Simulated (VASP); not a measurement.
# MoRu3 (I4/mmm) in VASP: single point with PBE

Aim: the single point of MoRu3 with PBE.

Program: VASP 6.6.1. These are calculated values, not measurements. Logs are shortened: lines on timing, memory, paths and dates and some standing lists are left out, and cuts for length are marked.

**1. The cell of the first run**

Symmetry: I4/mmm, No. 139, tetragonal system. Conventional cell: a = 3.849 Å, b = 3.849 Å, c = 7.732 Å, α = 90.00°, β = 90.00°, γ = 90.00°. Mo (site symmetry 4/mmm) has 12 Ru at 2.72 to 2.73 Å within 3.6 Å. Ru (site symmetry -4m2) has 8 Ru at 2.72 to 2.73 Å and 4 Mo at 2.73 Å within 3.6 Å. Within 3.6 Å of Ru (site symmetry 4/mmm) lie 4 Mo at 2.72 Å and 8 Ru at 2.73 Å.

**2. Single point, PBE**

INCAR reads:

```
  PREC = Accurate
  ENCUT = 500
  EDIFF = 1E-6
  ISMEAR = -1
  SIGMA = 0.15
  LREAL = F
  LASPH = T
  NELM = 120
  ALGO = Normal
  ISIF = 2
  LWAVE = F
  LCHARG = F
  GGA = PE
  NBANDS = 36
  GGA_COMPAT = F
```

KPOINTS reads:

```
Automatic mesh
0
Gamma
  16 16 16
```

POSCAR reads:

```
MoRu3
1.0
   -1.9246867137      1.9246867137      3.8657767583
    1.9246867137     -1.9246867137      3.8657767583
    1.9246867137      1.9246867137     -3.8657767583
Mo Ru
1 3
Direct
    0.0000000000      0.0000000000      0.0000000000
    0.7500000000      0.2500000000      0.5000000000
    0.2500000000      0.7500000000      0.5000000000
    0.5000000000      0.5000000000      0.0000000000
```

Potentials or basis: VASP PAW PBE potentials, release 64 (Mo_sv, Ru_pv).

Run with:

```
$ cat potpaw_PBE.64/Mo_sv/POTCAR potpaw_PBE.64/Ru_pv/POTCAR > POTCAR
$ mpirun -np 1 vasp_std > vasp.out
```

OUTCAR:

```text
PREC = Accurate
   ENCUT = 500
   EDIFF = 1E-6
   ISMEAR = -1
   LREAL = F
   LASPH = T
   NELM = 120
   ISIF = 2
   GGA = PE

 ion  position               nearest neighbor table
   1  0.000  0.000  0.000-   4 2.72   4 2.72   4 2.72   4 2.72   3 2.73   2 2.73   3 2.73   2 2.73
                             2 2.73   2 2.73   3 2.73   3 2.73
   2  0.750  0.250  0.500-   3 2.72   3 2.72   3 2.72   3 2.72   4 2.73   1 2.73   4 2.73   1 2.73
                             4 2.73   4 2.73   1 2.73   1 2.73
   3  0.250  0.750  0.500-   2 2.72   2 2.72   2 2.72   2 2.72   4 2.73   1 2.73   4 2.73   1 2.73
                             1 2.73   1 2.73   4 2.73   4 2.73
   4  0.500  0.500  0.000-   1 2.72   1 2.72   1 2.72   1 2.72   3 2.73   2 2.73   3 2.73   2 2.73
                             3 2.73   3 2.73   2 2.73   2 2.73

  LATTYP: Found a body centered tetragonal cell.
 ALAT       =     3.8493734274
 C/A-ratio  =     2.0085225979

  Lattice vectors:

 A1 = (  -1.9246867137,   1.9246867137,   3.8657767583)
 A2 = (   1.9246867137,  -1.9246867137,   3.8657767583)
 A3 = (   1.9246867137,   1.9246867137,  -3.8657767583)

Analysis of symmetry for initial positions (statically):
=====================================================================
 Subroutine PRICEL returns:
 Original cell was already a primitive cell.

 Routine SETGRP: Setting up the symmetry group for a
 body centered tetragonal supercell.

 Subroutine GETGRP returns: Found 16 space group operations
 (whereof 16 operations were pure point group operations)
 out of a pool of 16 trial point group operations.

The static configuration has the point symmetry D_4h.

Analysis of symmetry for dynamics (positions and initial velocities):
=====================================================================
 Subroutine PRICEL returns:
 Original cell was already a primitive cell.

 Routine SETGRP: Setting up the symmetry group for a
 body centered tetragonal supercell.

 Subroutine GETGRP returns: Found 16 space group operations
 (whereof 16 operations were pure point group operations)
 out of a pool of 16 trial point group operations.

The dynamic configuration has the point symmetry D_4h.

 Subroutine INISYM returns: Found 16 space group operations
 (whereof 16 operations are pure point group operations),
 and found     1 'primitive' translations

----------------------------------------------------------------------------------------

                                     Primitive cell

  volume of cell :      57.2818
[... 93 lines left out ...]
   EDIFF  = 0.1E-05   stopping-criterion for ELM
   LREAL  =      F    real-space projection
   EDIFFG = 0.1E-04   stopping-criterion for IOM
   NSW    =      0    number of steps for IOM
   IBRION =     -1    ionic relax: 0-MD 1-quasi-New 2-CG
   NFREE  =      0    steps in history (QN), initial steepest desc. (CG)
   ISIF   =      2    stress and relaxation
   ISYM   =      2    0-nonsym 1-usesym 2-fastsym
   POTIM  = 0.5000    time-step for ionic-motion
   TEBEG  =    0.0;   TEEND  =   0.0 temperature during run
   PSTRESS=    0.0 pullay stress
   NELECT =      56.0000    total number of electrons
   NUPDOWN=      -1.0000    fix difference up-down
   EMIN   =  10.00;   EMAX   =-10.00  energy-range for DOS
   EFERMI =   0.00;   METHOD = LEGACY
   ISMEAR =    -1;   SIGMA  =   0.15  broadening in eV -4-tet -1-fermi 0-gaus
   EFERMI_NEDOS =   21; number of points for ismear=-14 and -15
   IALGO  =     38    algorithm
   IMIX   =      4    mixing-type and parameters
     AMIX     =   0.40;   BMIX     =  1.00
     AMIX_MAG =   1.60;   BMIX_MAG =  1.00
  volume/ion in A,a.u.               =      14.32        96.64
  Fermi-wavevector in a.u.,A,eV,Ry     =   1.624795  3.070417 35.918817  2.639959
  Thomas-Fermi vector in A             =   2.718023
   LORBIT       =      0    0 simple, 1 ext, 2 COOP (PROOUT), +10 PAW based schemes
   GGA     = PE    functional components
   LHFCALC =     F    Hartree Fock is set to
   AEXX    =    0.0000 exact exchange contribution
   IVDW    =     0    specifies the selected vdW correction
   LEPSILON=     F    determine dielectric tensor
   LRPA    =     F    only Hartree local field effects (RPA)
 non-spin polarized calculation
  energy-cutoff  :      500.00
  volume of cell :       57.28
 maximum number of plane-waves:      1474
   NGX = 17   NGY = 17   NGZ = 17

 number of electron      56.0000002 magnetization

 Free energy of the ion-electron system (eV)
  ---------------------------------------------------
  ext. energy  EPLUGINS =         0.00000000
  ---------------------------------------------------
  free energy    TOTEN  =       -38.64375485 eV

  energy without entropy =      -38.34940029  energy(sigma->0) =      -38.49657757

 E-fermi :  12.3108     XC(G=0): -13.8144

 val. band max:       12.3081612426   @ k =   0.4375   0.3125   0.1250
 cond. band min:      12.3117789073   @ k =  -0.4375   0.4375   0.4375
 fundamental gap:      0.0036176647
 Fermi energy:        12.3108313884

 k-point     1 :       0.0000    0.0000    0.0000
  band No.  band energies     occupation
      1     -48.7545      2.00000
      2     -30.6854      2.00000
      3     -30.5359      2.00000
      4     -30.5359      2.00000
      5     -30.4717      2.00000
      6     -30.4717      2.00000
[... 925 lines left out ...]
     35      16.9792      0.00000
     36      22.3340      0.00000

 [... further k-points ...]

------------------------ aborting loop because EDIFF is reached ----------------------------------------

  FORCE on cell =-STRESS in cart. coord.  units (eV):
  Direction    XX          YY          ZZ          XY          YZ          ZX
  --------------------------------------------------------------------------------------
  -------------------------------------------------------------------------------------
  Total        0.0401107      0.0401107      0.0431958      0.0000000      0.0000000     -0.0000000
  in kB        1.1218989      1.1218989      1.2081898      0.0000000      0.0000000     -0.0000000
  external PRESSURE =       1.1506625 kB  Pullay stress =       0.0000000 kB

 VOLUME and BASIS-vectors are now :
 -----------------------------------------------------------------------------
  energy-cutoff  :      500.00
  volume of cell :       57.28
      direct lattice vectors                 reciprocal lattice vectors
    -1.924686714  1.924686714  3.865776758     0.000000000  0.259782538  0.129340112
     1.924686714 -1.924686714  3.865776758     0.259782538  0.000000000  0.129340112
     1.924686714  1.924686714 -3.865776758     0.259782538  0.259782538  0.000000000

 POSITION                                       TOTAL-FORCE (eV/Angst)
 -----------------------------------------------------------------------------------
      0.00000      0.00000      0.00000         0.000000      0.000000      0.000000
     -0.00000      1.92469      1.93289         0.000000     -0.000000      0.000000
      1.92469     -0.00000      1.93289        -0.000000      0.000000     -0.000000
      0.00000      0.00000      3.86578         0.000000      0.000000      0.000000
 -----------------------------------------------------------------------------------
    total drift:                               -0.000000      0.000000      0.000000

  FREE ENERGIE OF THE ION-ELECTRON SYSTEM (eV)
  ---------------------------------------------------
  free  energy   TOTEN  =       -38.6437548536 eV

  energy  without entropy=      -38.3494002911  energy(sigma->0) =      -38.49657757
```

OSZICAR:

```text
N       E                     dE             d eps       ncg     rms          rms(c)
DAV:   1     0.646746132752E+03    0.64675E+03   -0.32643E+04 25136   0.165E+03
DAV:   2    -0.200149707512E+02   -0.66676E+03   -0.65101E+03 26624   0.522E+02
DAV:   3    -0.409471355216E+02   -0.20932E+02   -0.20084E+02 28116   0.949E+01
DAV:   4    -0.412872383033E+02   -0.34010E+00   -0.33892E+00 27568   0.105E+01
DAV:   5    -0.412939794634E+02   -0.67412E-02   -0.67405E-02 28744   0.146E+00    0.251E+01
DAV:   6    -0.388904178785E+02    0.24036E+01   -0.65380E+00 26188   0.180E+01    0.669E+00
DAV:   7    -0.390287160683E+02   -0.13830E+00   -0.29339E+00 27012   0.130E+01    0.572E+00
DAV:   8    -0.386554306089E+02    0.37329E+00   -0.16048E+00 26752   0.762E+00    0.116E+00
DAV:   9    -0.386487330400E+02    0.66976E-02   -0.49698E-02 26540   0.156E+00    0.709E-01
DAV:  10    -0.386437561485E+02    0.49769E-02   -0.20849E-02 26308   0.789E-01    0.188E-01
DAV:  11    -0.386437614158E+02   -0.52673E-05   -0.92590E-04 27904   0.209E-01    0.676E-02
DAV:  12    -0.386437537841E+02    0.76317E-05   -0.67284E-05 29308   0.519E-02    0.440E-02
DAV:  13    -0.386437563413E+02   -0.25573E-05   -0.59865E-06 24088   0.168E-02    0.808E-03
DAV:  14    -0.386437549574E+02    0.13839E-05   -0.46539E-07 13316   0.564E-03    0.195E-03
DAV:  15    -0.386437548536E+02    0.10378E-06   -0.81434E-08 13072   0.218E-03
   1 F= -.38643755E+02 E0= -.38496578E+02  d E =-.294355E+00
```

stdout:

```text
POSCAR found type information on POSCAR MoRu
 POSCAR found :  2 types and       4 ions
 scaLAPACK will be used
 LDA part: xc-table for (Slater+PW92), standard interpolation
 POSCAR, INCAR and KPOINTS ok, starting setup
 FFT: planning ... GRIDC
 FFT: planning ... GRID_SOFT
 FFT: planning ... GRID
 WAVECAR not read
 entering main loop
```

It took 18 min on 1 thread of Oxide Virtual Turin-like, shared host; peak memory 0.6 GiB.

What came out:

| Quantity | Value |
| --- | --- |
| Free energy | -38.6438 eV |
| Pressure | 0.1 GPa |
| Band gap on the k mesh | zero (bands 28 and 29 overlap by 2.14 eV) |
